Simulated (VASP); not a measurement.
# SrCo2 (P-3m1) in VASP: reference runs

Aim: a first look at SrCo2 with PBE, on the cell as given.

Program: VASP 6.6.1. These are calculated values, not measurements. Logs are shortened: lines on timing, memory, paths and dates and some standing lists are left out, and cuts for length are marked.

### 1 Starting point

Symmetry: P-3m1, No. 164, trigonal system. The conventional cell has a = 3.274 Å, b = 3.274 Å, c = 5.545 Å, α = 90.00°, β = 90.00°, γ = 120.00°. Around Sr (site symmetry -3m) lie 6 Co at 2.29 Å. Co (site symmetry 3m) has 3 Sr at 2.29 Å as nearest neighbours.

The cell was built by a generator and needn't be a form met in nature.

### 2 Single point, PBE, collinear spin, ferromagnetic start

The input, INCAR:

```
SYSTEM = SrCo2
PREC = Accurate
ENCUT = 520
EDIFF = 1E-7
ISMEAR = -1
SIGMA = 0.05
LREAL = .False.
LASPH = .True.
NELM = 100
ALGO = Normal
ISIF = 2
LWAVE = .False.
LCHARG = .False.
ISPIN = 2
MAGMOM = 0 2 2
LORBIT = 11
LMAXMIX = 4
GGA = PE
NBANDS = 25
```

The input, KPOINTS:

```
regular mesh
0
Gamma
  9 9 5
  0 0 0
```

The input, POSCAR:

```
SrCo2
1.0
    3.2740140200      0.0000000000      0.0000000000
   -1.6370070100      2.8353793100      0.0000000000
    0.0000000000      0.0000000000      5.5448041500
Sr Co
1 2
Direct
    0.0000000000      0.0000000000      0.0000000000
    0.3333333300      0.6666666700      0.2340768400
    0.6666666700      0.3333333300      0.7659231600
```

Potentials or basis: VASP PAW PBE potentials, release 64 (Sr_sv, Co).

Started as:

```console
$ cat potpaw_PBE.64/Sr_sv/POTCAR potpaw_PBE.64/Co/POTCAR > POTCAR
$ mpirun -np 1 vasp_std > vasp.out
```

OUTCAR:

```text
SYSTEM = SrCo2
   PREC = Accurate
   ENCUT = 520
   EDIFF = 1E-7
   ISMEAR = -1
   LREAL = .False.
   LASPH = .True.
   NELM = 100
   ISIF = 2
   ISPIN = 2
   LORBIT = 11
   GGA = PE

 ion  position               nearest neighbor table
   1  0.000  0.000  0.000-   2 2.29   3 2.29   2 2.29   3 2.29   3 2.29   2 2.29   3 4.00   2 4.00
                             2 4.00   3 4.00   2 4.00   3 4.00
   2  0.333  0.667  0.234-   1 2.29   1 2.29   1 2.29   1 4.00   1 4.00   1 4.00
   3  0.667  0.333  0.766-   1 2.29   1 2.29   1 2.29   1 4.00   1 4.00   1 4.00

  LATTYP: Found a hexagonal cell.
 ALAT       =     3.2740140200
 C/A-ratio  =     1.6935798430

  Lattice vectors:

 A1 = (   3.2740140200,   0.0000000000,   0.0000000000)
 A2 = (  -1.6370070100,   2.8353793100,   0.0000000000)
 A3 = (   0.0000000000,   0.0000000000,   5.5448041500)

Analysis of symmetry for initial positions (statically):
=====================================================================
 Subroutine PRICEL returns:
 Original cell was already a primitive cell.

 Routine SETGRP: Setting up the symmetry group for a
 hexagonal supercell.

 Subroutine GETGRP returns: Found 12 space group operations
 (whereof 12 operations were pure point group operations)
 out of a pool of 24 trial point group operations.

The static configuration has the point symmetry D_3d.

Analysis of symmetry for dynamics (positions and initial velocities):
=====================================================================
 Subroutine PRICEL returns:
 Original cell was already a primitive cell.

 Routine SETGRP: Setting up the symmetry group for a
 hexagonal supercell.

 Subroutine GETGRP returns: Found 12 space group operations
 (whereof 12 operations were pure point group operations)
 out of a pool of 24 trial point group operations.

The dynamic configuration has the point symmetry D_3d.

Analysis of structural, dynamic, and magnetic symmetry:
=====================================================================
 Subroutine PRICEL returns:
 Original cell was already a primitive cell.

 Routine SETGRP: Setting up the symmetry group for a
 hexagonal supercell.

 Subroutine GETGRP returns: Found 12 space group operations
 (whereof 12 operations were pure point group operations)
 out of a pool of 24 trial point group operations.

The overall configuration has the point symmetry D_3d.

 Subroutine INISYM returns: Found 12 space group operations
 (whereof 12 operations are pure point group operations),
 and found     1 'primitive' translations

----------------------------------------------------------------------------------------

                                     Primitive cell

  volume of cell :      51.4728

  direct lattice vectors                    reciprocal lattice vectors
     3.274014020  0.000000000  0.000000000     0.305435467  0.176343249  0.000000000
    -1.637007010  2.835379310  0.000000000     0.000000000  0.352686498  0.000000000
     0.000000000  0.000000000  5.544804150     0.000000000  0.000000000  0.180349021

  length of vectors
     3.274014020  3.274014017  5.544804150     0.352686498  0.352686498  0.180349021

  position of ions in fractional coordinates (direct lattice)
     0.000000000  0.000000000  0.000000000
     0.333333330  0.666666670  0.234076840
     0.666666670  0.333333330  0.765923160

  ion indices of the primitive-cell ions
   primitive index   ion index
                 1           1
                 2           2
                 3           3

----------------------------------------------------------------------------------------

 KPOINTS: regular mesh

Automatic generation of k-mesh.
 Grid dimensions read from file:
 generate k-points for:    9    9    5

 Generating k-lattice:

  Cartesian coordinates                     Fractional coordinates (reciprocal lattice)
     0.033937274  0.019593694  0.000000000     0.111111111 -0.000000000  0.000000000
     0.000000000  0.039187389  0.000000000     0.000000000  0.111111111  0.000000000
     0.000000000  0.000000000  0.036069804     0.000000000  0.000000000  0.200000000

  Length of vectors
     0.039187389  0.039187389  0.036069804

  Shift w.r.t. Gamma in fractional coordinates (k-lattice)
     0.000000000  0.000000000  0.000000000

 Subroutine IBZKPT returns following result:
 ===========================================

 Found     50 irreducible k-points:

 Following reciprocal coordinates:
            Coordinates               Weight
  0.000000  0.000000  0.000000      1.000000
  0.111111 -0.000000  0.000000      6.000000
  0.222222 -0.000000  0.000000      6.000000
  0.333333 -0.000000  0.000000      6.000000
  0.444444 -0.000000  0.000000      6.000000
  0.111111  0.111111  0.000000      6.000000
[... 16 lines left out ...]
  0.222222  0.111111  0.200000     12.000000
 -0.111111  0.333333  0.200000     12.000000
 [... further k-points ...]
   k-points           NKPTS =     50   k-points in BZ     NKDIM =     50   number of bands    NBANDS=     25
   number of dos      NEDOS =    301   number of ions     NIONS =      3
   total plane-waves  NPLWV =  24192
   dimension x,y,z NGX =    24 NGY =   24 NGZ =   42
   dimension x,y,z NGXF=    48 NGYF=   48 NGZF=   84
   ions per type =               1   2
   NGX,Y,Z   is equivalent  to a cutoff of  12.19, 12.19, 12.59 a.u.
   NGXF,Y,Z  is equivalent  to a cutoff of  24.37, 24.37, 25.19 a.u.
 SYSTEM =  SrCo2
   PREC   = accura    normal or accurate (medium, high low for compatibility)
   ISTART =      0    job   : 0-new  1-cont  2-samecut
   ICHARG =      2    charge: 1-file 2-atom 10-const
   ISPIN  =      2    spin polarized calculation?
   LNONCOLLINEAR =      F non collinear calculations
   LSORBIT =      F    spin-orbit coupling
   LASPH  =      T    aspherical Exc in radial PAW
   ENCUT  =  520.0 eV  38.22 Ry    6.18 a.u.   6.09  6.09 10.31*2*pi/ulx,y,z
   NELM   =    100;   NELMIN=  2; NELMDL= -5     # of ELM steps
   EDIFF  = 0.1E-06   stopping-criterion for ELM
   LREAL  =      F    real-space projection
   EDIFFG = 0.1E-05   stopping-criterion for IOM
   NSW    =      0    number of steps for IOM
   IBRION =     -1    ionic relax: 0-MD 1-quasi-New 2-CG
   NFREE  =      0    steps in history (QN), initial steepest desc. (CG)
   ISIF   =      2    stress and relaxation
   ISYM   =      2    0-nonsym 1-usesym 2-fastsym
   POTIM  = 0.5000    time-step for ionic-motion
   TEBEG  =    0.0;   TEEND  =   0.0 temperature during run
   PSTRESS=    0.0 pullay stress
   NELECT =      28.0000    total number of electrons
   NUPDOWN=      -1.0000    fix difference up-down
   EMIN   =  10.00;   EMAX   =-10.00  energy-range for DOS
   EFERMI =   0.00;   METHOD = LEGACY
   ISMEAR =    -1;   SIGMA  =   0.05  broadening in eV -4-tet -1-fermi 0-gaus
   EFERMI_NEDOS =   21; number of points for ismear=-14 and -15
   IALGO  =     38    algorithm
   IMIX   =      4    mixing-type and parameters
     AMIX     =   0.40;   BMIX     =  1.00
     AMIX_MAG =   1.60;   BMIX_MAG =  1.00
  volume/ion in A,a.u.               =      17.16       115.79
  Fermi-wavevector in a.u.,A,eV,Ry     =   1.336395  2.525421 24.299350  1.785952
  Thomas-Fermi vector in A             =   2.465025
   LORBIT       =     11    0 simple, 1 ext, 2 COOP (PROOUT), +10 PAW based schemes
   GGA     = PE    functional components
   LHFCALC =     F    Hartree Fock is set to
   AEXX    =    0.0000 exact exchange contribution
   IVDW    =     0    specifies the selected vdW correction
   LEPSILON=     F    determine dielectric tensor
   LRPA    =     F    only Hartree local field effects (RPA)
 spin polarized calculation
  energy-cutoff  :      520.00
  volume of cell :       51.47
 maximum number of plane-waves:      1416
   NGX = 13   NGY = 13   NGZ = 21

 number of electron      27.9999993 magnetization       1.6308929

 Free energy of the ion-electron system (eV)
  ---------------------------------------------------
  ext. energy  EPLUGINS =         0.00000000
  ---------------------------------------------------
  free energy    TOTEN  =        -6.47305478 eV

  energy without entropy =       -6.43182387  energy(sigma->0) =       -6.45243933

 E-fermi :   5.4636     XC(G=0): -10.9393

 val. band max:        5.4527568273   @ k =   0.3333   0.3333   0.0000
 cond. band min:       5.4714486890   @ k =   0.3333   0.2222   0.4000
 fundamental gap:      0.0186918617
 Fermi energy:         5.4635623171

 spin component 1

 k-point     1 :       0.0000    0.0000    0.0000
  band No.  band energies     occupation
      1     -29.0851      1.00000
      2     -11.7077      1.00000
      3     -10.7541      1.00000
      4     -10.7541      1.00000
      5       0.9497      1.00000
      6       2.7535      1.00000
[... 17 lines left out ...]
     24      18.7974      0.00000
     25      20.1068      0.00000
[... 621 lines left out ...]
      3     -11.4913      1.00000
      4     -11.0912      1.00000
      5       2.3426      1.00000
      6       2.5722      1.00000
[... 17 lines left out ...]
     24      17.3855      0.00000
     25      18.8053      0.00000

 [... further k-points ...]

 spin component 2

 k-point     1 :       0.0000    0.0000    0.0000
  band No.  band energies     occupation
      1     -29.1191      1.00000
      2     -11.7618      1.00000
      3     -10.7863      1.00000
      4     -10.7863      1.00000
      5       0.9478      1.00000
      6       3.0067      1.00000
[... 17 lines left out ...]
     24      18.8945      0.00000
     25      20.2511      0.00000
[... 621 lines left out ...]
      3     -11.5416      1.00000
      4     -11.1290      1.00000
      5       2.6291      1.00000
      6       2.8319      1.00000
[... 17 lines left out ...]
     24      17.4616      0.00000
     25      18.8992      0.00000

 [... further k-points ...]

------------------------ aborting loop because EDIFF is reached ----------------------------------------

  FORCE on cell =-STRESS in cart. coord.  units (eV):
  Direction    XX          YY          ZZ          XY          YZ          ZX
  --------------------------------------------------------------------------------------
  -------------------------------------------------------------------------------------
  Total       10.0385110     10.0385110      7.7913621     -0.0000000      0.0000000     -0.0000000
  in kB      312.4654255    312.4654247    242.5191615     -0.0000000      0.0000000     -0.0000000
  external PRESSURE =     289.1500039 kB  Pullay stress =       0.0000000 kB

 VOLUME and BASIS-vectors are now :
 -----------------------------------------------------------------------------
  energy-cutoff  :      520.00
  volume of cell :       51.47
      direct lattice vectors                 reciprocal lattice vectors
     3.274014020  0.000000000  0.000000000     0.305435467  0.176343249  0.000000000
    -1.637007010  2.835379310  0.000000000     0.000000000  0.352686498  0.000000000
     0.000000000  0.000000000  5.544804150     0.000000000  0.000000000  0.180349021

 POSITION                                       TOTAL-FORCE (eV/Angst)
 -----------------------------------------------------------------------------------
      0.00000      0.00000      0.00000         0.000000      0.000000      0.000000
     -0.00000      1.89025      1.29791        -0.000000     -0.000000      5.106389
      1.63701      0.94513      4.24689         0.000000      0.000000     -5.106389
 -----------------------------------------------------------------------------------
    total drift:                               -0.000000      0.000000      0.000000

  FREE ENERGIE OF THE ION-ELECTRON SYSTEM (eV)
  ---------------------------------------------------
  free  energy   TOTEN  =        -6.4730547846 eV

  energy  without entropy=       -6.4318238741  energy(sigma->0) =       -6.45243933

 total charge

# of ion       s       p       d       tot
------------------------------------------
    1        2.122   5.701   1.159   8.982
    2        0.384   0.227   7.670   8.281
    3        0.384   0.227   7.670   8.281
--------------------------------------------------
tot          2.890   6.155  16.498  25.543

 magnetization (x)

# of ion       s       p       d       tot
------------------------------------------
    1       -0.002   0.024  -0.108  -0.087
    2       -0.015  -0.009   0.914   0.891
    3       -0.015  -0.009   0.914   0.891
--------------------------------------------------
tot         -0.032   0.007   1.721   1.696
```

Run time: 1.7 min. Hardware: 1 thread of Intel Xeon Platinum 8488C (Sapphire Rapids), shared host; peak memory 0.24 GiB.

What came out:

```yaml
Free_energy: -6.4731 eV
Pressure: 28.9 GPa
Largest_force: 5.106 eV/Å
Band_gap_on_the_k_mesh: none (metal or under the smearing width)
Net_moment: 1.63 μB per cell
Site_moments: Sr -0.09; Co +0.89 μB
Valence_electrons_inside_the_program's_atomic_spheres: Sr 8.98; Co 8.28
```

Forces on the atoms (eV/Å):
```
Sr   0.000  0.000  0.000
Co   0.000  0.000  5.106
Co   0.000  0.000 -5.106
```

Levels at points of the mesh, in eV from the Fermi level:
Spin up:
```tsv
k point	band 12	band 13	band 14	band 15	band 16	band 17	band 18	band 19
(0.00, 0.00, 0.00)	-1.10	-1.10	-0.69	-0.69	0.15	2.28	5.13	5.13
```
Spin down:
```
           k point  band 11  band 12  band 13  band 14  band 15  band 16
(0.00, 0.00, 0.00)    -1.21    -0.51    -0.51     0.35     0.56     0.56
```

Caveat: the pressure on the cell as given is tens of GPa; forces of over 1 eV/Å show positions far from the minimum, so gaps and moduli don't describe the material at rest.
